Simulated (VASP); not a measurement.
Output of a VASP run:

File OSZICAR:
```
       N       E                     dE             d eps       ncg     rms          rms(c)
DAV:   1     0.895289804343E+02    0.89529E+02   -0.55339E+03  2068   0.136E+03
DAV:   2    -0.376842106612E+02   -0.12721E+03   -0.12424E+03  3252   0.228E+02
DAV:   3    -0.441879632667E+02   -0.65038E+01   -0.64008E+01  2146   0.808E+01
DAV:   4    -0.446686562576E+02   -0.48069E+00   -0.45808E+00  4128   0.184E+01
DAV:   5    -0.446875068882E+02   -0.18851E-01   -0.16079E-01  3524   0.327E+00    0.117E+01
DAV:   6    -0.400658467234E+02    0.46217E+01   -0.26307E+01  3379   0.287E+01    0.903E+00
DAV:   7    -0.395178763592E+02    0.54797E+00   -0.97494E+00  3411   0.226E+01    0.481E+00
DAV:   8    -0.395839690757E+02   -0.66093E-01   -0.25589E+00  3495   0.123E+01    0.298E+00
DAV:   9    -0.394731547082E+02    0.11081E+00   -0.16418E-01  3644   0.442E+00    0.942E-01
DAV:  10    -0.394946123849E+02   -0.21458E-01   -0.10548E-01  3615   0.278E+00    0.936E-01
DAV:  11    -0.394984894975E+02   -0.38771E-02   -0.12336E-02  3354   0.989E-01    0.555E-01
DAV:  12    -0.395052610800E+02   -0.67716E-02   -0.35268E-02  3740   0.151E+00    0.440E-01
DAV:  13    -0.395112929242E+02   -0.60318E-02   -0.10199E-02  3962   0.745E-01    0.652E-01
DAV:  14    -0.395013056355E+02    0.99873E-02   -0.13126E-02  3626   0.118E+00    0.572E-01
DAV:  15    -0.394821769191E+02    0.19129E-01   -0.64686E-01  3625   0.535E+00    0.778E-01
DAV:  16    -0.395167554240E+02   -0.34579E-01   -0.52933E-02  3629   0.249E+00    0.596E-01
DAV:  17    -0.395033284163E+02    0.13427E-01   -0.27226E-02  3647   0.150E+00    0.287E-01
DAV:  18    -0.395169217329E+02   -0.13593E-01   -0.40550E-02  3358   0.195E+00    0.175E-01
DAV:  19    -0.395172958235E+02   -0.37409E-03   -0.41830E-03  3753   0.602E-01    0.900E-02
DAV:  20    -0.395171791530E+02    0.11667E-03   -0.46466E-03  3458   0.683E-01    0.670E-02
DAV:  21    -0.395175992949E+02   -0.42014E-03   -0.13157E-03  3434   0.353E-01    0.493E-02
DAV:  22    -0.395174995602E+02    0.99735E-04   -0.36880E-04  3717   0.178E-01    0.692E-02
DAV:  23    -0.395175533988E+02   -0.53839E-04   -0.70364E-05  3581   0.846E-02    0.414E-02
DAV:  24    -0.395175461116E+02    0.72872E-05   -0.34413E-06  3343   0.157E-02    0.353E-02
DAV:  25    -0.395175783353E+02   -0.32224E-04   -0.26707E-05  3318   0.448E-02    0.218E-02
DAV:  26    -0.395175931376E+02   -0.14802E-04   -0.35343E-05  3621   0.520E-02    0.390E-03
DAV:  27    -0.395175942544E+02   -0.11169E-05   -0.25546E-06  3880   0.137E-02    0.175E-03
DAV:  28    -0.395175939514E+02    0.30305E-06   -0.10482E-07  2561   0.315E-03    0.192E-03
DAV:  29    -0.395175942543E+02   -0.30293E-06   -0.12118E-07  2697   0.389E-03    0.175E-03
DAV:  30    -0.395175941575E+02    0.96752E-07   -0.14501E-07  2879   0.424E-03
   1 F= -.39517594E+02 E0= -.39513325E+02  d E =-.395176E+02  mag=     0.9642
```

OUTCAR:
```
------------------------ aborting loop because EDIFF is reached ----------------------------------------
  FORCE on cell =-STRESS in cart. coord.  units (eV):
  Direction    XX          YY          ZZ          XY          YZ          ZX
  --------------------------------------------------------------------------------------
  Total        0.4161218      0.4161218      0.4161218      0.0000000      0.0000000      0.0000000
  in kB       16.6788561     16.6788561     16.6788561      0.0000000      0.0000000      0.0000000
  external PRESSURE =      16.6788561 kB  Pullay stress =       0.0000000 kB
  volume of cell :       39.97
      direct lattice vectors                 reciprocal lattice vectors
     0.000000000  2.713802608  2.713802608    -0.184243319  0.184243319  0.184243319
     2.713802608  0.000000000  2.713802608     0.184243319 -0.184243319  0.184243319
     2.713802608  2.713802608  0.000000000     0.184243319  0.184243319 -0.184243319
 POSITION                                       TOTAL-FORCE (eV/Angst)
 -----------------------------------------------------------------------------------
      0.00000      0.00000      0.00000         0.000000      0.000000     -0.000000
      4.07070      4.07070      4.07070         0.000000      0.000000     -0.000000
      1.35690      1.35690      1.35690        -0.000000     -0.000000      0.000000
 -----------------------------------------------------------------------------------
    total drift:                                0.000000     -0.000000      0.000000
  FREE ENERGIE OF THE ION-ELECTRON SYSTEM (eV)
  ---------------------------------------------------
  free  energy   TOTEN  =       -39.5175941575 eV

  energy  without entropy=      -39.5047854325  energy(sigma->0) =      -39.51332458

 total charge

# of ion       s       p       d       f       tot
--------------------------------------------------
    1        2.093   5.764   0.778   0.999   9.633
    2        0.567   0.006   0.000   0.000   0.573
    3        0.567   0.006   0.000   0.000   0.573
--------------------------------------------------
tot          3.228   5.776   0.778   0.999  10.780

 magnetization (x)

# of ion       s       p       d       f       tot
--------------------------------------------------
    1        0.002  -0.004   0.049   0.783   0.830
    2       -0.005   0.001   0.000   0.000  -0.004
    3       -0.005   0.001   0.000   0.000  -0.004
--------------------------------------------------
tot         -0.008  -0.002   0.049   0.783   0.822

 reached required accuracy - stopping structural energy minimisation
```
(Selected blocks of OUTCAR.)

File POSCAR:
```
CeH2
1
    0.0000000000     2.7138026084     2.7138026084
    2.7138026084     0.0000000000     2.7138026084
    2.7138026084     2.7138026084     0.0000000000
Ce H
1 2
Direct
  0.0000000000   0.0000000000   0.0000000000
  0.7500000000   0.7500000000   0.7500000000
  0.2500000000   0.2500000000   0.2500000000
```

Problem. Write an INCAR and KPOINTS that could have produced this output.

Solution. This is not unique; one that fits is the input of the run itself, r2SCAN meta-GGA, plane waves, VASP's PBE PAW potentials (set 64).

**INCAR**
```
ISPIN = 2
METAGGA = R2SCAN
SIGMA = 0.1   ! width (eV)
ALGO = Normal
ISIF = 2
IBRION = 2   ! conjugate gradients
LMAXMIX = 6
NSW = 30   ! most ionic steps
EDIFF = 1E-7
PREC = Accurate
LCHARG = F
ISMEAR = 1
LASPH = T
SYSTEM = CeH2
LWAVE = F
ENCUT = 480   ! plane-wave cut-off (eV)
LORBIT = 10
LMIXTAU = T
LREAL = F   ! projection in real space or not
EDIFFG = -0.01   ! ionic stop
NELM = 100   ! most electronic steps
```

File KPOINTS:
```
Automatic mesh
0
G
10 10 10
0 0 0
```

POTCAR, in this order: Ce H (PBE.64 set). Program: vasp_std. The INCAR's line for the spin-polarised start is left out here.

The run has a spin-polarised start.

The structure comes from a computed database's CeH2 entry (Fm-3m); how it stands against other phases isn't given here. This cell was strained or had an atom moved on purpose.
